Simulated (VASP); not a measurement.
These are PBEsol GGA, VASP's PBE PAW potentials (set 64) (plane waves; VASP) values and carry that method's errors. For the first row: Run with 520 eV cut-off, 9×9×9 Γ-centred mesh, tetrahedra with Blöchl corrections, potentials Li_sv C.

```
system                  energy (eV/atom)
----------------------  ----------------
LiC (space group Immm)           -5.7410
Li (bcc)                         -1.9645
C (graphite)                     -9.6457
```

The references are the elements' solids at the same level; no temperature or zero-point terms are added.  Without a dispersion term in the relaxation, distances and binding between the weakly bound layers, chains or molecules are unreliable, and so is what depends on them.

### Question
What is the formation energy per atom of LiC?

### Answer
The references average (2×(-1.9645) + 2×(-9.6457))/4 = -5.8051 eV, so the formation energy is -5.7410 − (-5.8051) = 0.064 eV/atom.
